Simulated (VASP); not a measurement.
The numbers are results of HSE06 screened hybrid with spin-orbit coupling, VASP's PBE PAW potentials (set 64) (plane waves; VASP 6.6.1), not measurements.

VASP input:

**POSCAR**
```
InSb
4.6840730
  0.0000000000   0.7071067184   0.7071067184
  0.7071067184   0.0000000000   0.7071067184
  0.7071067184   0.7071067184   0.0000000000
In Sb
1 1
Cartesian
  0.0000000000   0.0000000000   0.0000000000
  0.3535533592   0.3535533592   0.3535533592
```

INCAR:
```
AEXX = 0.25
ALGO = Normal
EDIFF = 1E-6
ENCUT = 350
GGA = PE
GGA_COMPAT = F
HFSCREEN = 0.2
ISIF = 0
ISMEAR = 0
ISYM = 3
LASPH = T
LCHARG = F
LHFCALC = T
LMAXMIX = 4
LREAL = F
LSORBIT = T
LWAVE = F
MAGMOM = 6*0
NELM = 60
PREC = Accurate
PRECFOCK = Fast
SIGMA = 0.05
SYSTEM = InSb
```

### KPOINTS
```
Regular mesh
0
gamma
  6 6 6
0 0 0
```

### KPOINTS_OPT
```
named points and PBE's band edges
8
Reciprocal
  0.000000   0.000000   0.000000 1 ! GAMMA
 -0.500000  -0.500000   0.000000 1 ! X
  0.000000   0.000000   0.500000 1 ! L
 -0.500000  -0.250000   0.250000 1 ! W
 -0.375000   0.000000   0.375000 1 ! K
 -0.375000  -0.375000   0.250000 1 ! U
 -0.464290  -0.232140   0.267860 1 ! near an edge
 -0.464290  -0.464290   0.000000 1 ! near an edge
```

POTCAR, in this order: In_d Sb (PBE.64 set). Program: vasp_ncl. Read from the step before: WAVECAR.

The run wrote:

File OUTCAR:
```
 ion  position               nearest neighbor table
   1  0.000  0.000  0.000-   2 2.87   2 2.87   2 2.87   2 2.87
   2  0.250  0.250  0.250-   1 2.87   1 2.87   1 2.87   1 2.87
  LATTYP: Found a face centered cubic cell.
 ALAT       =     6.6242789758
 Subroutine PRICEL returns:
 Original cell was already a primitive cell.
 Subroutine GETGRP returns: Found 24 space group operations
The static configuration has the point symmetry T_d .
The dynamic configuration has the point symmetry T_d .
The overall configuration has the point symmetry T_d .
 Subroutine INISYM returns: Found 24 space group operations
 Subroutine IBZKPT returns following result:
 Found     22 irreducible k-points:

 Following reciprocal coordinates:
            Coordinates               Weight
  0.000000  0.000000  0.000000      1.000000
  0.166667  0.000000  0.000000      4.000000
 -0.166667  0.000000  0.000000      4.000000
  0.333333  0.000000  0.000000      4.000000
 -0.333333  0.000000  0.000000      4.000000
  0.500000  0.000000  0.000000      4.000000
  0.166667  0.166667  0.000000      6.000000
  0.333333  0.166667  0.000000     12.000000
...
```

**OSZICAR**
```
       N       E                     dE             d eps       ncg     rms          rms(c)
DAV:   1    -0.853963967893E+01   -0.85396E+01   -0.20138E+00  1482   0.119E+01    0.176E+01
DAV:   2    -0.855482085458E+01   -0.15181E-01   -0.50202E-02  1344   0.181E+00    0.114E+01
DAV:   3    -0.855423469558E+01    0.58616E-03   -0.42313E-03  1604   0.778E-01    0.724E+00
DAV:   4    -0.855383361561E+01    0.40108E-03   -0.27667E-04  1284   0.221E-01    0.435E+00
DAV:   5    -0.855374569457E+01    0.87921E-04   -0.12021E-04  1308   0.115E-01    0.261E+00
DAV:   6    -0.855374798405E+01   -0.22895E-05   -0.31253E-05  1330   0.639E-02    0.157E+00
DAV:   7    -0.855376532042E+01   -0.17336E-04   -0.77486E-06  1240   0.324E-02    0.936E-01
DAV:   8    -0.855378108903E+01   -0.15769E-04   -0.28258E-06  1062   0.185E-02    0.558E-01
DAV:   9    -0.855379278741E+01   -0.11698E-04   -0.11350E-06  1056   0.105E-02    0.332E-01
DAV:  10    -0.855380119115E+01   -0.84037E-05   -0.38561E-07   692   0.593E-03    0.198E-01
DAV:  11    -0.855380626312E+01   -0.50720E-05   -0.20948E-07   592   0.600E-03    0.118E-01
DAV:  12    -0.855380934592E+01   -0.30828E-05   -0.12306E-07   592   0.387E-03    0.700E-02
DAV:  13    -0.855381139988E+01   -0.20540E-05   -0.69129E-08   578   0.294E-03    0.414E-02
DAV:  14    -0.855381225492E+01   -0.85504E-06   -0.34369E-08   572   0.213E-03
   1 F= -.85538123E+01 E0= -.85536817E+01  d E =-.261200E-03  mag=    -0.0000    -0.0000    -0.0000
       N       E                     dE             ncg
```

### OUTCAR
```
------------------------ aborting loop because EDIFF is reached ----------------------------------------
  volume of cell :       72.67
      direct lattice vectors                 reciprocal lattice vectors
     0.000000000  3.312139488  3.312139488    -0.150959826  0.150959826  0.150959826
     3.312139488  0.000000000  3.312139488     0.150959826 -0.150959826  0.150959826
     3.312139488  3.312139488  0.000000000     0.150959826  0.150959826 -0.150959826
  FREE ENERGIE OF THE ION-ELECTRON SYSTEM (eV)
  ---------------------------------------------------
  free  energy   TOTEN  =        -8.5538122549 eV

  energy  without entropy=       -8.5535510547  energy(sigma->0) =       -8.55368165

  exchange ACFDT corr.  =         0.00000000  see jH, gK, PRB 81, 115126

 Ion:    1  E_soc:     -0.0684215

 Ion:    2  E_soc:     -0.1213957
```
(Selected blocks of OUTCAR.)

The compound is InSb in the zinc blende structure. It was relaxed first with PBE, not with HSE06, which changed the volume by +7 %. The two k-points marked "near an edge" lie close to W and X and are not at the band edges, which in InSb are at Γ.
